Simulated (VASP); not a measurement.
VASP runs on YB share one base input (PBE GGA, plane waves, VASP's PBE PAW potentials (set 64)) and change the settings named in each case.

POSCAR:
```
YB
1
    5.0495590000     0.0000000000     0.0000000000
   -2.5247790000     4.3730460000     0.0000000000
    0.0000000000     0.0000000000    21.1638000000
Y B
2 2
Direct
  0.0000000000   0.0000000000   0.6219960000
  0.0000000000   0.0000000000   0.4593360000
  0.3333330000   0.6666670000   0.3780040000
  0.6666670000   0.3333330000   0.5406640000
```

KPOINTS:
```
Automatic mesh
0
Gamma
7 7 1
0 0 0
```

**INCAR**
```
# general
SYSTEM =YB
PREC   =Accurate
ENCUT  =400
LREAL  =.FALSE.
LASPH  =.TRUE.

# electronic loop
EDIFF  =1E-6
NELM   =100
ALGO   =Normal
LMAXMIX=4

# smearing
ISMEAR =0
SIGMA  =0.1

# functional
GGA    =PE

# ions
ISIF   =2

# output
LWAVE  =.FALSE.
LCHARG =.FALSE.
```

POTCAR, in this order: Y_sv B (PBE.64 set). Program: vasp_std.

| change | E(σ→0) (eV/atom) | largest force (eV/Å) | −TS (eV) |
|---|---|---|---|
| base run | -3.8568 | 1.909 | -0.0396 |
| GGA = PS | -3.9931 | 2.045 | -0.0399 |
| GGA_COMPAT = .FALSE., LNONCOLLINEAR = .TRUE., LSORBIT = .TRUE., MAGMOM = 0.0 0.0 0.0 0.0 0.0 0.0 0.0 0.0 0.0 0.0 0.0 0.0, program vasp_ncl | -3.8809 | 1.909 | -0.0397 |
| KPOINTS 6×6×1 Γ-centred mesh | -3.8574 | 1.915 | -0.0371 |
 Energies of different potentials or functionals have different zeros.  The cell holds a wide vacuum, so values per volume refer to the whole cell.

Left out are runs that ran out of time, are held back, or changed the cell or the kind of run, fixed moments of cells without a moment, rows past the twelfth, gaps on odd meshes, pressures of charged cells and columns that move by less than the noise.

The cell is a sheet or thin cut with vacuum, built from a generated structure.
